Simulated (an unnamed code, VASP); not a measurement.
# Sr (zigzag Sr chain): VASP beside the unnamed code, part 2 of 2

One calculation is typed for both programs; each brings its own data sets. How far apart do they land? Of the first pair: The structure shown is the start of the unnamed-code relaxation below; VASP solves that cell, so the two are compared at the walk's first step.

VASP 6.6.1 and the unnamed code.

So far. Step 5 (unnamed code: relaxation, PBE): This is the run of step 2 again, met here at its other cell. Step 7 (Differences): The largest component of a force difference here is 2 meV/Å.

In doubt: warnings of the run leave room for a lower electronic state (step 8), so energies may not be the lowest and differences between runs may mislead.

### Step 8. The unnamed code: relaxation, RPBE

Level of this step: the unnamed code beside VASP: Kohn-Sham DFT, plane waves, RPBE (unnamed code).

The two programs are compared at the cell with which this relaxation starts, whose forces are those of its first step. The cell compared in this pair holds 1059.91 Å³, against 695.28 Å³ for the pair before.

The structure compared here is the start of the unnamed-code relaxation; VASP solves that cell, so the two are compared at the walk's first step.

Contents of input.yaml:

```yaml
crystal:
  lattice:
    - [13.5, 0.0, 0.0]
    - [0.0, 12.0, 0.0]
    - [0.0, 0.0, 6.5426416631]
  atoms:
    - { symbol: Sr, position: [0.435578069, 0.5, 0.0], spin: 0.5 }
    - { symbol: Sr, position: [0.564421931, 0.5, 0.5], spin: 0.5 }
magnetization:
  spin_polarized: true
kpoints:
  mp_grid: { grid: [1, 1, 13] }
scf:
  occupations: { method: fermi_dirac, width: 0.05 }
hamiltonian:
  xc: rpbe
relax:
  cell: { fix: [a, b, alpha, beta, gamma] }
  max_steps: 60
```

Command:

```
dft run input.yaml --threads 4 --pin off --max-ram 16384MiB --backend cpu --events-out ev --progress --plain --runs-dir out
```

Numbers of over 12 decimals in the logs are rounded to 6 here.

The log of the run:

```text
[...]
Crystal: 2 atoms, lattice volume = 1059.908 Å³
Basis set: ecut = 420 eV, 20661 PW (Γ), exchange–correlation on 192×162×90 points (8 copies of the dense FFT grid, shifted against one another)
Bands: 15, of which v1, the nominal top of the filled ones, is band 10 counted from 1 (9 counted from 0)
Symmetry: 8 space group operations
[...]
0.000000      -0.004170       0.000000
        0.000000       0.000000       0.007897
  P = ⅓ Tr σ = 0.0153 GPa (0.153 kbar)
--- Relaxed structure (14 steps of the walk, 13 accepted, 1 SCFs on fresh bases) ---
[...]
cell:  # Å, volume = 706.6341 Å³
    - [13.5, 0.0, 0.0]
    - [0.0, 12.0, 0.0]
    - [0.0, 0.0, 4.361939]
  atoms:
    - { symbol: Sr, position: [0.367248, 0.5, 0.0] }
    - { symbol: Sr, position: [0.632752, 0.5, 0.5] }
[key lines of the parts left out:]
SCF converged after 7 iterations
Magnetization: -0.0000 μB (10.0000 up, 10.0000 down)
Free energy (F): -7100.210872 eV
Fermi energy:    -0.935542 eV
```

Run time: 3.2 min. Hardware: 4 threads of Arm Neoverse N1, shared host; peak memory 1.2 GiB.

### Step 9. VASP: single point, RPBE, start cell

The same cell, functional, mesh and smearing now go to VASP, with its own data sets.

Contents of INCAR:

```
SYSTEM = Sr
PREC = Accurate
ENCUT = 400
EDIFF = 1E-06
NELM = 200
ISMEAR = -1
SIGMA = 0.05
LREAL = .FALSE.
ALGO = Normal
GGA = RP
NBANDS = 17
ISPIN = 2
MAGMOM = -0 -0
LORBIT = 11
LWAVE = .FALSE.
LCHARG = .FALSE.
ISIF = 2
LASPH = .TRUE.
GGA_COMPAT = .FALSE.
KPAR = 2
```

Contents of POSCAR:

```
Sr
1.0
   13.5000000000      0.0000000000      0.0000000000
    0.0000000000     12.0000000000      0.0000000000
    0.0000000000      0.0000000000      6.5426420000
Sr
2
Direct
    0.4355780741      0.5000000000      0.0000000000
    0.5644219259      0.5000000000      0.5000000000
```

Contents of KPOINTS:

```
Automatic mesh
0
Gamma
1 1 13
0 0 0
```

PAW data sets: Sr_sv (PBE family, release 64).

Command:

```
mpirun -np 2 vasp_std
```

The log of the run:

```text
[banner, memory and clock lines left out]
running    2 mpi-ranks, on    1 nodes
[...]
|                                                                             |
|               ----> ADVICE to this user running VASP <----                  |
|                                                                             |
|     You enforced a specific xc type in the INCAR file but a different       |
|     [... a line on the potential file left out ...]
|     I HOPE YOU KNOW WHAT YOU ARE DOING!                                     |
|                                                                             |

 LDA part: xc-table for (Slater+PW92), standard interpolation
 POSCAR, INCAR and KPOINTS ok, starting setup
[...]
entering main loop
       N       E                     dE             d eps       ncg     rms          rms(c)
DAV:   1     0.970163334512E+02    0.97016E+02   -0.68428E+03   700   0.569E+02
DAV:   2     0.119481482279E+02   -0.85068E+02   -0.84471E+02   660   0.143E+02
DAV:   3     0.618834733054E+00   -0.11329E+02   -0.11239E+02   858   0.396E+01
DAV:   4    -0.235616037648E+00   -0.85445E+00   -0.85332E+00   784   0.992E+00
[...]
DAV:  29    -0.512913341831E-01   -0.31902E-05   -0.28082E-05   380   0.252E-02    0.180E-04
DAV:  30    -0.512877877827E-01    0.35464E-05   -0.19582E-05   379   0.213E-02    0.119E-04
DAV:  31    -0.512879021217E-01   -0.11434E-06   -0.61498E-06   402   0.123E-02
   1 F= -.51287902E-01 E0= -.36587710E-01  d E =-.294004E-01  mag=     0.0001
```

Hardware: 2 MPI ranks of Intel Xeon Platinum 8488C (Sapphire Rapids), shared host.

OUTCAR, selected parts (step 9):

```text
  Total        1.5285858     -0.0698575      3.4611668      0.0000000      0.0000000      0.0000000
  in kB        2.3106398     -0.1055980      5.2319664      0.0000000      0.0000000      0.0000000
  external PRESSURE =       2.4790027 kB  Pullay stress =       0.0000000 kB

 POSITION                                       TOTAL-FORCE (eV/Angst)
 -----------------------------------------------------------------------------------
      5.88030      6.00000      0.00000        -0.857698      0.000000      0.000000
      7.61970      6.00000      3.27132         0.857698      0.000000      0.000000
 -----------------------------------------------------------------------------------
    total drift:                                0.000000      0.000000     -0.000000

  FREE ENERGIE OF THE ION-ELECTRON SYSTEM (eV)
  ---------------------------------------------------
  free  energy   TOTEN  =        -0.0512879021 eV

  energy  without entropy=       -0.0218875170  energy(sigma->0) =       -0.03658771

 magnetization (x)
# of ion       s       p       d       tot
------------------------------------------
    1        0.000  -0.000   0.000   0.000
    2        0.000  -0.000   0.000   0.000
--------------------------------------------------
tot          0.000  -0.000   0.000   0.000

[... 1 part as in an earlier step ...]

[... 2 further parts left out ...]
[key lines of the parts left out:]
E-fermi :  -1.7967
```

The PAW data sets were made with PBE, which is usual practice but a small mismatch for other functionals.

### Step 10. Side by side

What differs besides the data sets and the points named for the pairs above, as far as they apply: the unnamed code makes its cores anew for this functional, VASP keeps those of its PBE data sets. Total energies have different zeros and are not compared.

Forces (eV/Å; atoms numbered as in POSCAR):

```csv
atom,"unnamed code x, y, z","VASP x, y, z"
Sr1,"-0.673, 0.000, 0.000","-0.858, 0.000, 0.000"
Sr2,"0.673, 0.000, 0.000","0.858, 0.000, 0.000"
```

The forces differ by 107 meV/Å r.m.s., which is 21.6 % of the r.m.s. force of 0.495 eV/Å (both taken over all components). Moments aren't recorded for both runs of this pair, so they may hold unlike magnetic states.

### Step 11. Results

```
r.m.s. force difference (single point, PBE, start cell, pair 1)          : 0.51 % of the r.m.s. force
difference in pressure (single point, PBE, cell relaxed in part, pair 2) : 2.6e-4 GPa
r.m.s. force difference (single point, RPBE, start cell)                 : 22 % of the r.m.s. force
```

What this shows: The r.m.s. force difference is 22 % of the r.m.s. force (single point, RPBE, start cell), beyond the 3 % picked in this series as the mark of a large difference. What causes the difference of the single point, RPBE, start cell pair stays open here. 1 further pair of this series is not shown here. Such differences can come from data sets, numerical settings and the points named under the comparisons, not from the functional's error against experiment.

[Lines on the potential files, build, host, timing and source positions are cut from VASP's logs without a mark.]

[Logs are printed without paths, hosts, clocks, repeated set-up lines and the standing remarks that a program may print on its own settings, such as how far it seeks lower states.]

[Hosts, paths, dates, database ids (printed as entryN), source tags and the programs' standing remarks are cut or masked in the printed files.]

[VASP runs that did not converge can be left out without a line of their own.]
